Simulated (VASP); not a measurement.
# 1T-SnS2 monolayer and its bilayer, part 6 of 6

What are the lattice, gap and band positions of 1T-SnS2 monolayer, and what does a second sheet change?

VASP 6.6.1, plane waves and PAW; the level of theory is named at each step.

So far, gap on the k-mesh (eV): step 2 (relaxing the monolayer) 1.58; step 3 (a second relaxation) 1.58; step 8 (a rigid stacking) 1.52; step 13 (relaxing the bilayer) 1.51.

### Step 14. Levels and bands of the bilayer (continued)

Level of this step: optB86b-vdW; plane waves and PAW (Sn, S) (VASP).

From OUTCAR (step 14):

```text
   NELECT =      32.0000    total number of electrons

 E-fermi :  -2.1118

 k-point     1 :       0.0000    0.0000    0.0000
  band No.  band energies     occupation
    ...
     12      -2.6708      2.00000
     13      -2.4138      2.00000
     14      -2.4138      2.00000
     15      -2.3430      2.00000
     16      -2.3430      2.00000
     17      -0.1177      0.00000
     18       0.5186      0.00000
     19       1.5612      0.00000
     20       1.5863      0.00000
     21       3.0777      0.00000
    ...

Total vdW correction in eV:      7.3916732

  Total        0.2080362      0.2080362      0.0132095      0.0000000      0.0000000      0.0000000
  in kB        1.0982830      1.0982830      0.0697367      0.0000000      0.0000000      0.0000000
  external PRESSURE =       0.7554342 kB  Pullay stress =       0.0000000 kB

 POSITION                                       TOTAL-FORCE (eV/Angst)
 -----------------------------------------------------------------------------------
      0.00000      0.00000     10.07859        -0.000000      0.000000     -0.003782
      0.00000      0.00000     15.97221         0.000000     -0.000000      0.003782
     -0.00000      2.11754      8.59106         0.000000     -0.000000     -0.002909
      1.83384      1.05877     11.56708         0.000000     -0.000000      0.003116
     -0.00000      2.11754     14.48372         0.000000      0.000000     -0.003116
      1.83384      1.05877     17.45974        -0.000000      0.000000      0.002909
 -----------------------------------------------------------------------------------
    total drift:                                0.000000     -0.000000      0.000000

  FREE ENERGIE OF THE ION-ELECTRON SYSTEM (eV)
  ---------------------------------------------------
  free  energy   TOTEN  =       -15.6073850461 eV

  energy  without entropy=      -15.6073850461  energy(sigma->0) =      -15.60738505

Total vdW correction in eV:      7.3916745

 vacuum level on the upper side and lower side of the slab         4.610         4.610

[... 9 parts as in an earlier step ...]

[... 9 further parts left out ...]
```

This step gave:

| Property | Result |
| --- | --- |
| electronic steps | 19 |
| Fermi energy | -2.112 eV |
| least gap on mesh and path | 1.448 eV |
| least direct gap on mesh and path | 1.677 eV |
| vacuum levels | 4.61, 4.61 eV |
| ionisation potentials of the upper and lower face | 6.849, 6.849 eV |
| electron affinities of the upper and lower face | 5.401, 5.401 eV |

Electronic bands along the path, in eV, zero at the valence-band top; v1 is the highest filled band, c1 the lowest empty one:

```csv
point,v4,v3,v2,v1,c1,c2,c3,c4
Γ,-0.17,-0.17,-0.10,-0.10,2.12,2.76,3.80,3.83
0.54 of the way,-0.89,-0.28,-0.22,-0.07,2.22,2.53,4.79,5.01
M,-0.72,-0.53,-0.41,-0.23,1.45,1.61,4.64,4.75
0.54 of the way,-1.02,-0.81,-0.57,-0.35,2.20,2.36,5.54,5.77
K,-1.00,-1.00,-0.45,-0.45,2.26,2.78,5.70,5.70
0.46 of the way,-1.08,-0.88,-0.45,-0.12,2.72,2.75,5.45,5.55
Γ,-0.17,-0.17,-0.10,-0.10,2.12,2.76,3.80,3.83
```

Of the projections kept (Sn, S), the largest for each band there; the rest of the weight can lie on other orbitals:

```csv
point,v4,v3,v2,v1,c1,c2,c3,c4
Γ,S 0.86,S 0.86,S 0.85,S 0.85,S 0.54,S 0.56,Sn 0.73,Sn 0.74
M,S 0.86,S 0.87,S 0.87,S 0.87,Sn 0.54,Sn 0.53,Sn 0.66,Sn 0.55
K,S 0.88,S 0.88,S 0.89,S 0.89,S 0.55,S 0.59,Sn 0.59,Sn 0.59
Γ,S 0.86,S 0.86,S 0.85,S 0.85,S 0.54,S 0.56,Sn 0.73,Sn 0.74
```

The planar average of the electrostatic potential oscillates, so the rows of the table below give means over windows of 1 Å about each position, cut where the curve ends. Its maxima inside the range that stand out by 2 % of the span (Å: eV): 9.3: -5.32, 10.9: -5.32, 13.0: 5.88, 15.2: -5.32, 16.7: -5.32. Its minima: 8.7: -9.09, 10.1: -8.48, 11.5: -9.14, 14.5: -9.14, 16.0: -8.48, 17.4: -9.09.

Zero at the Fermi level. The planar average of the electrostatic potential by height; means over each step:

```csv
height (Å),planar average of the electrostatic potential (eV)
0,6.72
1,6.72
2,6.72
3,6.72
4,6.72
5,6.72
6,6.70
7,6.29
8,-0.711
9,-7.17
10,-7.72
11,-6.79
12,-2.91
13,5.46
14,-2.22
15,-6.90
16,-7.76
17,-7.04
18,-1.41
19,6.21
20,6.70
21,6.72
22,6.72
23,6.72
24,6.72
25,6.72
```

Density of states in the PAW spheres, an atom over height of the layer and energy from the Fermi level.

Values in states/eV, 22 rows by 6 columns, each cell a mean:
```
0.00 0.00 0.00 0.00 0.00 0.00
0.12 0.03 0.13 0.13 0.03 0.12
1.15 0.32 1.30 1.30 0.32 1.15
1.07 0.39 1.04 1.04 0.39 1.07
0.64 0.23 0.48 0.48 0.23 0.64
0.44 0.32 0.40 0.40 0.32 0.44
0.40 0.37 0.35 0.35 0.37 0.40
0.48 0.54 0.50 0.50 0.54 0.48
0.45 0.60 0.48 0.48 0.60 0.45
0.24 0.35 0.25 0.25 0.35 0.24
0.24 0.38 0.27 0.27 0.38 0.24
0.25 0.42 0.27 0.27 0.42 0.25
0.19 0.33 0.21 0.21 0.33 0.19
0.05 0.09 0.06 0.06 0.09 0.05
0.08 0.16 0.08 0.08 0.16 0.08
0.14 0.32 0.14 0.14 0.32 0.14
0.11 0.35 0.11 0.11 0.35 0.11
0.09 0.35 0.09 0.09 0.35 0.09
0.13 0.62 0.13 0.13 0.62 0.13
0.11 0.74 0.12 0.12 0.74 0.11
0.00 0.00 0.00 0.00 0.00 0.00
0.00 0.00 0.00 0.00 0.00 0.00
```
Columns: height of the layer (Å) from 8.6 to 17.5 (not evenly spaced); rows upwards: energy from the Fermi level (eV) from -7.9 to 0.5.

The map of layer states is cut here 0.5 eV above the Fermi level, so it leaves out the states above that.

The vacuum level lies 6.85 eV above the highest filled level at the upper face; both faces agree, as the slab has next to no dipole.

The program found no field-free point at its default tolerance, but its printed level agrees with the flat part of the planar average.

### Step 15. Putting the energies together

This step: monolayer and bilayer, optB86b-vdW; plane waves and PAW (VASP 6.6.1).

This step runs nothing: it gathers the runs above.

This step gave:

```
polarisability per area of the slab or monolayer : 0.3823 Å
gap with spin orbit                              : 1.523 eV
binding energy                                   : -20.19 meV/Å²
interlayer gap                                   : 2.917 Å
bilayer gap                                      : 1.448 eV
bilayer level below vacuum                       : 6.849 eV
lattice a                                        : 3.668 Å
lattice b                                        : 3.668 Å
thickness                                        : 2.975 Å
monolayer gap                                    : 1.521 eV
ionisation potential at the upper face           : 6.887 eV
```

VASP counts both for electrons: a positive EFIELD is a field along -c, and a positive dipole, in electrons times A, points along -c. Field, by row:

```csv
EFIELD (eV/Å),dipole along z of the monolayer (e Å),energy change of the monolayer (eV)
-0.1,-0.03093,-0.001559
0,0,0
0.1,0.03093,-0.001559
```

Rigid sheets, 3.1 Å apart. Stackings, by row:

```csv
stacking,energy above the lowest (meV/Å²)
"same orientation, shift 0.00 0.00",0
"turned by 180 degrees, shift 0.33 0.67",0.1372
"same orientation, shift 0.67 0.33",0.9429
"same orientation, shift 0.33 0.67",15.04
"turned by 180 degrees, shift 0.00 0.00",16.11
```

The polarisability is the slope of the dipole against the field, as a volume for each unit of area.

### Step 16. What came out

```
lattice a                                        : 3.67 Å
monolayer gap                                    : 1.52 eV
gap with spin orbit                              : 1.52 eV
binding energy                                   : -20.2 meV/Å²
interlayer gap                                   : 2.92 Å
bilayer gap                                      : 1.45 eV
polarisability per area of the slab or monolayer : 0.382 Å
```

**Reading.** The monolayer relaxes to a = 3.668 Å and has a gap of 1.52 eV. The ionisation potential is 6.89 eV at both faces. Of 5 rigid stackings the lowest has the upper sheet in the same orientation and shifted by (0.00, 0.00) in cell vectors, and the highest lies 16.1 meV/Å² above it. Relaxed, the sheets lie 2.92 Å apart and bind by 20.2 meV/Å². The next stacking lies close, and only the lowest was relaxed, so the order could change. The second sheet narrows the gap, to 1.45 eV. All runs are without spin polarisation. The bilayer keeps the monolayer's lattice, and only high-symmetry stackings were tried. Semilocal gaps are too small. Levels against the vacuum, binding and the bilayer's gap are without spin-orbit coupling.

Wall times in the study that this comes from, which may hold more runs than are used here (VASP, SnS2, k-mesh 9×9×1, cutoff 350 eV), all on 4 MPI ranks of Intel Xeon 6975P-C (Granite Rapids), shared host:

| run | level | atoms | runs | wall time |
| --- | --- | --- | --- | --- |
| cell relaxation | optB86b-vdW | 3 | 2 | 36 s to 2.2 min each |
| SCF and bands | optB86b-vdW | 3 | 1 | 15 s |
| SCF | optB86b-vdW | 3 | 2 | 36 to 37 s each |
| SCF and bands | optB86b-vdW, spin-orbit | 3 | 1 | 85 s |
| SCF | optB86b-vdW | 6 | 5 | 35 to 37 s each |
| relaxation of atoms | optB86b-vdW | 6 | 1 | 8.8 min |
| SCF and bands | optB86b-vdW | 6 | 1 | 54 s |

[Lines on the potential files, build, host, timing and source positions are cut from VASP's logs without a mark.]

[Logs are printed without paths, hosts, clocks, repeated set-up lines and the standing remarks that a program may print on its own settings, such as how far it seeks lower states.]

[Hosts, paths, dates, database ids (printed as entryN), source tags and the programs' standing remarks are cut or masked in the printed files.]

[Runs that stopped without an error message from VASP are left out.]

[In band tables of VASP the shares of atoms and orbitals are scaled to a sum of 1 inside the atoms' spheres.]
